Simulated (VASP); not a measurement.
Data:

```yaml
crystal:
  lattice:
    - [3.89491, 0.00000, 0.00000]
    - [0.00000, 3.81889, 0.00000]
    - [0.00000, 0.00000, 4.72915]
  atoms:
    - { symbol: Sn, position: [0.50000, 0.00000, 0.76200] }
    - { symbol: Sn, position: [0.00000, 0.50000, 0.23800] }
    - { symbol: O, position: [0.50000, 0.50000, 0.00000] }
    - { symbol: O, position: [0.00761, 0.00000, 0.00000] }
```

These are PBE GGA, VASP's PBE PAW potentials (set 64) (plane waves; VASP) values and carry that method's errors. Numerical set-up: 520 eV cut-off, 5×5×4 Γ-centred mesh, Gaussian smearing of 0.050 eV, potentials Sn_d O.

Question: What does the run give for the energy per atom (σ→0), pressure, largest force?

Answer: 
```json
{
  "energy per atom (σ→0)": "-5.667 eV/atom",
  "pressure": "3.48 GPa",
  "largest_force": "0.545 eV/Å"
}
```

The absolute energy has meaning only against runs of the same code, potentials and settings.

The compound is SnO in the litharge structure. The cell was not relaxed at this level.
